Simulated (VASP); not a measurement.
VASP runs on YN (rock salt) share one base input (PBE GGA, plane waves, VASP's PBE PAW potentials (set 64)) and change the settings named in each case.

File KPOINTS:
```
K-points
0
gamma
 8 8 8
```

**INCAR**
```
ALGO=Normal
EDIFF=1E-6
ENCUT=520
GGA=PE
ISIF=2
ISMEAR=0
LASPH=T
LCHARG=F
LMAXMIX=4
LREAL=F
LWAVE=F
NELM=100
PREC=Accurate
SIGMA=0.05
SYSTEM=YN
```

POSCAR:
```
YN
1
    0.0000000000     2.4075060000     2.4799110000
    2.5015070000     0.0000000000     2.4799110000
    2.5015070000     2.4075060000     0.0000000000
Y N
1 1
Direct
  0.0000000000   0.0000000000   0.0000000000
  0.4947220000   0.5052780000   0.5052780000
```

POTCAR, in this order: Y_sv N (PBE.64 set). Program: vasp_std.

| change | E(σ→0) (eV/atom) | pressure (GPa) |
|---|---|---|
| base run | -9.1042 | -1.54 |
| POTCAR Y_sv N_s (PBE.64 set) | -9.1091 | -1.56 |
| ENCUT = 800, POTCAR Y_sv N_h (PBE.64 set) | -9.1069 | ___ |
| ENCUT = 800 | -9.1073 | -1.53 |

### Question
Some entries are withheld; supply them.

### Answer

- ENCUT = 800, POTCAR Y_sv N_h (PBE.64 set), pressure (GPa): -2.43

Energies of different potentials or functionals have different zeros. N_h is a harder potential that needs a higher cutoff than N, and it was run at 800 eV only, so its lower pressure may come partly or wholly from Pulay stress (an incomplete basis) and not from the potential itself.

Left out are runs that ran out of time, are held back, or changed the cell or the kind of run, fixed moments of cells without a moment, rows past the twelfth, gaps on odd meshes, pressures of charged cells and columns that move by less than the noise.

The compound is YN in the rock salt structure. The cell was not relaxed at this level, it is distorted from the ideal structure.
